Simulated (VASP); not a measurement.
Method: LDA (Ceperley-Alder, Perdew-Zunger), VASP's LDA PAW potentials (set 64) (plane waves; VASP).

VASP input:

File POSCAR:
```
PbI2
1
    4.4617482408    -7.7279749408     0.0000000000
    4.4617482408     7.7279749408     0.0000000000
    0.0000000000     0.0000000000    13.6322150480
Pb I
8 16
Direct
  0.0000000000   0.0000000000   0.0000000000
  0.0000000000   0.0000000000   0.5000000000
  0.0000000000   0.5000000000   0.0000000000
  0.0000000000   0.5000000000   0.5000000000
  0.5000000000   0.0000000000   0.0000000000
  0.5000000000   0.0000000000   0.5000000000
  0.5000000000   0.5000000000   0.0000000000
  0.5000000000   0.5000000000   0.5000000000
  0.1666665000   0.3333335000   0.1373936119
  0.1666665000   0.3333335000   0.6373936119
  0.1666665000   0.8333335000   0.1373936119
  0.1666665000   0.8333335000   0.6373936119
  0.6666665000   0.3333335000   0.1373936119
  0.6666665000   0.3333335000   0.6373936119
  0.6666665000   0.8333335000   0.1373936119
  0.6666665000   0.8333335000   0.6373936119
  0.3333335000   0.1666665000   0.3626063881
  0.3333335000   0.1666665000   0.8626063881
  0.3333335000   0.6666665000   0.3626063881
  0.3333335000   0.6666665000   0.8626063881
  0.8333335000   0.1666665000   0.3626063881
  0.8333335000   0.1666665000   0.8626063881
  0.8333335000   0.6666665000   0.3626063881
  0.8333335000   0.6666665000   0.8626063881
```

QPOINTS:
```
k-points along high-symmetry lines
8
Line-mode
Cartesian
  0.000000   0.000000   0.000000 ! GAMMA
  0.112064  -0.064700   0.000000 ! M

  0.112064  -0.064700   0.000000 ! M
  0.149418  -0.000000   0.000000 ! K

  0.149418  -0.000000   0.000000 ! K
  0.000000   0.000000   0.000000 ! GAMMA

  0.000000   0.000000   0.000000 ! GAMMA
  0.000000   0.000000   0.073356 ! A

  0.000000   0.000000   0.073356 ! A
  0.112064  -0.064700   0.073356 ! L

  0.112064  -0.064700   0.073356 ! L
  0.149418  -0.000000   0.073356 ! H

  0.149418  -0.000000   0.073356 ! H
  0.000000   0.000000   0.073356 ! A

  0.112064  -0.064700   0.073356 ! L
  0.112064  -0.064700   0.000000 ! M

  0.149418  -0.000000   0.073356 ! H
  0.149418  -0.000000   0.000000 ! K
```

INCAR:
```
! general
SYSTEM           = PbI2
PREC             = Accurate
ENCUT            = 400
LREAL            = .FALSE.
LASPH            = .TRUE.

! electronic loop
EDIFF            = 1E-7
NELM             = 100
ALGO             = Normal
LMAXMIX          = 4

! smearing
ISMEAR           = 0
SIGMA            = 0.05

! ions
IBRION           = 6
NSW              = 1
ISIF             = 2
POTIM            = 0.015
NFREE            = 2

! output
LWAVE            = .FALSE.
LCHARG           = .FALSE.

! other
LPHON_DISPERSION = .TRUE.
```

**KPOINTS**
```
K-points
0
gamma
3 3 2
```

POTCAR, in this order: Pb_d I (LDA.64 set). Program: vasp_std.

The run wrote:

### OSZICAR
```
...
   1 F= -.80392099E+02 E0= -.80392099E+02  d E =-.199093E-14
 Found     4 degrees of freedom:
       N       E                     dE             d eps       ncg     rms          rms(c)
DAV:   1    -0.803884743792E+02    0.36245E-02   -0.16225E+00  2472   0.241E+00    0.130E-01
DAV:   2    -0.803917676573E+02   -0.32933E-02   -0.36570E-02  2880   0.753E-01    0.712E-02
DAV:   3    -0.803917540970E+02    0.13560E-04   -0.73549E-04  3266   0.123E-01    0.507E-02
DAV:   4    -0.803917329103E+02    0.21187E-04   -0.52859E-05  3008   0.401E-02    0.374E-02
DAV:   5    -0.803917133512E+02    0.19559E-04   -0.79900E-05  2732   0.809E-02    0.125E-02
DAV:   6    -0.803917160335E+02   -0.26823E-05   -0.29334E-05  2824   0.150E-02    0.103E-02
DAV:   7    -0.803917155412E+02    0.49224E-06   -0.24314E-06  2768   0.111E-02    0.434E-03
DAV:   8    -0.803917154329E+02    0.10834E-06   -0.41889E-07  2184   0.391E-03    0.334E-03
DAV:   9    -0.803917153307E+02    0.10221E-06   -0.47838E-07  1952   0.691E-03    0.989E-04
DAV:  10    -0.803917153517E+02   -0.20977E-07   -0.23445E-07  1560   0.187E-03
   2 F= -.80391715E+02 E0= -.80391715E+02  d E =-.213632E-14
       N       E                     dE             d eps       ncg     rms          rms(c)
DAV:   1    -0.803776838815E+02    0.14031E-01   -0.54024E+00  2418   0.380E+00    0.233E-01
DAV:   2    -0.803918548464E+02   -0.14171E-01   -0.15267E-01  2816   0.129E+00    0.131E-01
DAV:   3    -0.803918337705E+02    0.21076E-04   -0.25319E-03  3200   0.207E-01    0.875E-02
DAV:   4    -0.803917609270E+02    0.72843E-04   -0.16475E-04  2882   0.764E-02    0.620E-02
DAV:   5    -0.803917105015E+02    0.50425E-04   -0.26694E-04  2694   0.147E-01    0.253E-02
DAV:   6    -0.803917166550E+02   -0.61535E-05   -0.86210E-05  2780   0.321E-02    0.117E-02
DAV:   7    -0.803917153530E+02    0.13020E-05   -0.44547E-06  3080   0.201E-02    0.486E-03
DAV:   8    -0.803917151925E+02    0.16053E-06   -0.31483E-06  2798   0.159E-02    0.159E-03
DAV:   9    -0.803917153511E+02   -0.15864E-06   -0.16972E-06  1858   0.490E-03    0.101E-03
DAV:  10    -0.803917153511E+02    0.61846E-10   -0.45078E-08  1258   0.107E-03
   3 F= -.80391715E+02 E0= -.80391715E+02  d E =-.207904E-14
       N       E                     dE             d eps       ncg     rms          rms(c)
DAV:   1    -0.803843830746E+02    0.73323E-02   -0.32436E+00  1764   0.314E+00    0.168E-01
DAV:   2    -0.803918453941E+02   -0.74623E-02   -0.80924E-02  2138   0.998E-01    0.971E-02
DAV:   3    -0.803918244837E+02    0.20910E-04   -0.14513E-03  2376   0.166E-01    0.662E-02
DAV:   4    -0.803917747462E+02    0.49738E-04   -0.10410E-04  2274   0.559E-02    0.471E-02
DAV:   5    -0.803917200598E+02    0.54686E-04   -0.16893E-04  1948   0.117E-01    0.155E-02
DAV:   6    -0.803917229504E+02   -0.28906E-05   -0.71954E-05  2008   0.222E-02    0.153E-02
DAV:   7    -0.803917207572E+02    0.21932E-05   -0.53405E-06  2228   0.162E-02    0.781E-03
DAV:   8    -0.803917177223E+02    0.30349E-05   -0.22577E-06  1976   0.148E-02    0.359E-03
DAV:   9    -0.803917156850E+02    0.20373E-05   -0.44627E-06  2230   0.154E-02    0.163E-03
DAV:  10    -0.803917153890E+02    0.29600E-06   -0.31732E-06  2320   0.104E-02    0.969E-04
DAV:  11    -0.803917152423E+02    0.14672E-06   -0.40976E-07  1668   0.612E-03    0.155E-03
DAV:  12    -0.803917152821E+02   -0.39865E-07   -0.66871E-07  1712   0.349E-03
   4 F= -.80391715E+02 E0= -.80391715E+02  d E =-.202259E-14
       N       E                     dE             d eps       ncg     rms          rms(c)
DAV:   1    -0.803736321069E+02    0.18083E-01   -0.64771E+00  1782   0.427E+00    0.285E-01
DAV:   2    -0.803919039348E+02   -0.18272E-01   -0.19821E-01  2182   0.146E+00    0.155E-01
DAV:   3    -0.803918859505E+02    0.17984E-04   -0.36472E-03  2368   0.246E-01    0.108E-01
DAV:   4    -0.803918009121E+02    0.85038E-04   -0.20577E-04  2220   0.701E-02    0.816E-02
DAV:   5    -0.803917085000E+02    0.92412E-04   -0.33193E-04  2044   0.140E-01    0.291E-02
DAV:   6    -0.803917174052E+02   -0.89051E-05   -0.10310E-04  2334   0.386E-02    0.262E-02
DAV:   7    -0.803917155204E+02    0.18847E-05   -0.15838E-05  2112   0.311E-02    0.100E-02
DAV:   8    -0.803917154879E+02    0.32524E-07   -0.17057E-06  2090   0.538E-03    0.690E-03
DAV:   9    -0.803917152563E+02    0.23157E-06   -0.99241E-07  2056   0.117E-02    0.123E-03
DAV:  10    -0.803917152912E+02   -0.34881E-07   -0.36800E-07  1306   0.202E-03
   5 F= -.80391715E+02 E0= -.80391715E+02  d E =-.202053E-14
       N       E                     dE             d eps       ncg     rms          rms(c)
DAV:   1    -0.803880274329E+02    0.36878E-02   -0.18027E+00  2916   0.245E+00    0.146E-01
DAV:   2    -0.803918330872E+02   -0.38057E-02   -0.41358E-02  3424   0.747E-01    0.784E-02
DAV:   3    -0.803918822937E+02   -0.49207E-04   -0.11758E-03  4132   0.142E-01    0.486E-02
DAV:   4    -0.803918616001E+02    0.20694E-04   -0.50202E-05  3640   0.343E-02    0.343E-02
DAV:   5    -0.803918460164E+02    0.15584E-04   -0.58887E-05  3228   0.523E-02    0.147E-02
DAV:   6    -0.803918478312E+02   -0.18148E-05   -0.20335E-05  3208   0.132E-02    0.991E-03
DAV:   7    -0.803918475750E+02    0.25617E-06   -0.12845E-06  3892   0.716E-03    0.483E-03
DAV:   8    -0.803918474779E+02    0.97116E-07   -0.29538E-07  2680   0.421E-03
   6 F= -.80391847E+02 E0= -.80391847E+02  d E =-.220581E-14
       N       E                     dE             d eps       ncg     rms          rms(c)
DAV:   1    -0.803900921240E+02    0.17555E-02   -0.55804E-01  2952   0.112E+00    0.213E-01
DAV:   2    -0.803918348697E+02   -0.17427E-02   -0.18867E-02  3464   0.309E-01    0.591E-02
DAV:   3    -0.803918674839E+02   -0.32614E-04   -0.74958E-04  4328   0.107E-01    0.449E-02
DAV:   4    -0.803918458185E+02    0.21665E-04   -0.66039E-05  3840   0.369E-02    0.201E-02
DAV:   5    -0.803918476646E+02   -0.18461E-05   -0.26311E-05  3450   0.132E-02    0.562E-03
DAV:   6    -0.803918476036E+02    0.60962E-07   -0.15328E-06  3592   0.702E-03    0.485E-03
DAV:   7    -0.803918475202E+02    0.83430E-07   -0.16572E-07  1932   0.177E-03
   7 F= -.80391848E+02 E0= -.80391848E+02  d E =-.205867E-14
       N       E                     dE             d eps       ncg     rms          rms(c)
DAV:   1    -0.803906803684E+02    0.11672E-02   -0.35789E-01  1648   0.894E-01    0.157E-01
DAV:   2    -0.803916565502E+02   -0.97618E-03   -0.10560E-02  2000   0.211E-01    0.474E-02
DAV:   3    -0.803916829259E+02   -0.26376E-04   -0.44323E-04  2610   0.613E-02    0.317E-02
DAV:   4    -0.803916738469E+02    0.90790E-05   -0.15806E-05  1952   0.146E-02    0.188E-02
DAV:   5    -0.803916690501E+02    0.47968E-05   -0.81771E-06  1922   0.170E-02    0.477E-03
DAV:   6    -0.803916688524E+02    0.19769E-06   -0.41597E-06  2120   0.754E-03    0.472E-03
DAV:   7    -0.803916688614E+02   -0.89603E-08   -0.64364E-07  1868   0.294E-03
   8 F= -.80391669E+02 E0= -.80391669E+02  d E =-.333760E-14
       N       E                     dE             d eps       ncg     rms          rms(c)
DAV:   1    -0.803897107594E+02    0.19581E-02   -0.71102E-01  1664   0.119E+00    0.356E-01
DAV:   2    -0.803917645909E+02   -0.20538E-02   -0.23605E-02  2024   0.300E-01    0.101E-01
DAV:   3    -0.803918064709E+02   -0.41880E-04   -0.10151E-03  2438   0.877E-02    0.690E-02
DAV:   4    -0.803917862114E+02    0.20259E-04   -0.43850E-05  2000   0.176E-02    0.462E-02
DAV:   5    -0.803917725694E+02    0.13642E-04   -0.22528E-05  1898   0.139E-02    0.182E-02
DAV:   6    -0.803917728084E+02   -0.23900E-06   -0.12788E-05  1928   0.811E-03    0.978E-03
DAV:   7    -0.803917727724E+02    0.35994E-07   -0.26044E-06  1772   0.416E-03    0.554E-03
DAV:   8    -0.803917728640E+02   -0.91604E-07   -0.42398E-07  1544   0.198E-03
   9 F= -.80391773E+02 E0= -.80391773E+02  d E =-.131495E-14
```

File OUTCAR:
```
------------------------ aborting loop because EDIFF is reached ----------------------------------------
  FORCE on cell =-STRESS in cart. coord.  units (eV):
  Direction    XX          YY          ZZ          XY          YZ          ZX
  --------------------------------------------------------------------------------------
  Total        0.1412252      0.1412252     -0.4410879      0.0000000     -0.0000000      0.0000000
  in kB        0.2406886      0.2406887     -0.7517414      0.0000000     -0.0000000      0.0000000
  external PRESSURE =      -0.0901214 kB  Pullay stress =       0.0000000 kB
  volume of cell :      940.09
      direct lattice vectors                 reciprocal lattice vectors
     4.461748241 -7.727974941  0.000000000     0.112063696 -0.064700003  0.000000000
     4.461748241  7.727974941  0.000000000     0.112063696  0.064700003  0.000000000
     0.000000000  0.000000000 13.632215048     0.000000000  0.000000000  0.073355650
 POSITION                                       TOTAL-FORCE (eV/Angst)
 -----------------------------------------------------------------------------------
      0.00000      0.00000      0.00000        -0.013362     -0.007714     -0.015013
      0.00000      0.00000      6.81611        -0.000189     -0.000109      0.000609
      2.23087      3.86399      0.00000        -0.000000      0.015429     -0.015013
      2.23087      3.86399      6.81611        -0.000000      0.000218      0.000609
      2.23087     -3.86399      0.00000        -0.000000      0.000000     -0.001674
      2.23087     -3.86399      6.81611        -0.000000      0.000000      0.001691
      4.46175      0.00000      0.00000         0.013362     -0.007714     -0.015013
      4.46175      0.00000      6.81611         0.000189     -0.000109      0.000609
      2.23087      1.28800      1.85798        -0.000000      0.000000      0.047079
      2.23087      1.28800      8.68909        -0.000000      0.000000     -0.003728
      4.46175      5.15199      1.87298         0.000971     -0.000561     -0.001557
      4.46175      5.15199      8.68909         0.000377     -0.000218     -0.004249
      4.46175     -2.57599      1.87298        -0.000971     -0.000561     -0.001557
      4.46175     -2.57599      8.68909        -0.000377     -0.000218     -0.004249
      6.69262      1.28800      1.87298        -0.000000      0.001122     -0.001557
      6.69262      1.28800      8.68909        -0.000000      0.000436     -0.004249
      2.23087     -1.28800      4.94313        -0.000000      0.001719      0.001602
      2.23087     -1.28800     11.75924        -0.000000     -0.000656      0.003432
      4.46175      2.57599      4.94313        -0.001488     -0.000859      0.001602
      4.46175      2.57599     11.75924         0.000568      0.000328      0.003432
      4.46175     -5.15199      4.94313         0.001488     -0.000859      0.001602
      4.46175     -5.15199     11.75924        -0.000568      0.000328      0.003432
      6.69262     -1.28800      4.94313        -0.000000      0.000000      0.003477
      6.69262     -1.28800     11.75924        -0.000000     -0.000000     -0.001314
 -----------------------------------------------------------------------------------
    total drift:                               -0.000060      0.000002     -0.000617
  FREE ENERGIE OF THE ION-ELECTRON SYSTEM (eV)
  ---------------------------------------------------
  free  energy   TOTEN  =       -80.3917728640 eV

  energy  without entropy=      -80.3917728640  energy(sigma->0) =      -80.39177286
```
(Selected blocks of OUTCAR.)

The cell is a supercell, built from PbI2 (1T layered).
